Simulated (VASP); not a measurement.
Method: PBE GGA, VASP's PBE PAW potentials (set 64) (plane waves; VASP).

The input files of a VASP run:

### INCAR
```
SYSTEM = Eu
PREC = Accurate
ENCUT = 300
EDIFF = 1E-6
NELM = 100
ALGO = Normal
LREAL = .FALSE.
LASPH = .TRUE.
ISMEAR = 0
SIGMA = 0.272
GGA = PE
LMAXMIX = 6
LWAVE = .FALSE.
LCHARG = .FALSE.
ISIF = 2
ISPIN = 2
LORBIT = 11
```

KPOINTS:
```
Regular mesh
0
G
 9 9 9
0 0 0
```

POSCAR:
```
Eu
3.8175870
 -0.5773503001   0.5773503001   0.5773503001
  0.5773503001  -0.5773503001   0.5773503001
  0.5773503001   0.5773503001  -0.5773503001
Eu
1
Cartesian
  0.0000000000   0.0000000000   0.0000000000
```

POTCAR, in this order: Eu (PBE.64 set). Program: vasp_std. The INCAR's line for the spin-polarised start is left out here.

At this cut-off the stress carries a Pulay error, which pulls relaxed volumes low. The run has a spin-polarised start, and its one-atom cell allows only ferromagnetic order, whereas europium's real magnetic ground state is a spin spiral.

Q: What does the run give for the energy per atom (σ→0), cell moment, pressure, band gap (on the k-mesh)?

A: 
- energy per atom (σ→0): -11.367 eV/atom
- cell moment: 7.30 μB
- band gap (on the k-mesh): none (metal, semimetal or under 0.01 eV)
- pressure: -2.31 GPa

### OSZICAR
```
...
DAV:   9    -0.114224435543E+02    0.38738E-01   -0.16820E-01  3448   0.534E+00    0.191E+00
DAV:  10    -0.114081478990E+02    0.14296E-01   -0.19125E-02  3480   0.788E-01    0.915E-01
DAV:  11    -0.114077968078E+02    0.35109E-03   -0.33468E-03  3696   0.573E-01    0.694E-01
DAV:  12    -0.114075474814E+02    0.24933E-03   -0.13034E-03  3600   0.358E-01    0.412E-01
DAV:  13    -0.114074519737E+02    0.95508E-04   -0.46869E-04  3584   0.170E-01    0.698E-02
DAV:  14    -0.114074566447E+02   -0.46709E-05   -0.56336E-05  4264   0.561E-02    0.317E-02
DAV:  15    -0.114074573049E+02   -0.66019E-06   -0.67665E-06  3392   0.227E-02
   1 F= -.11407457E+02 E0= -.11366951E+02  d E =-.810124E-01  mag=     7.3047
```

The structure comes from a computed database's Eu entry; how it stands against other phases isn't given here. The cell was not relaxed at this level.
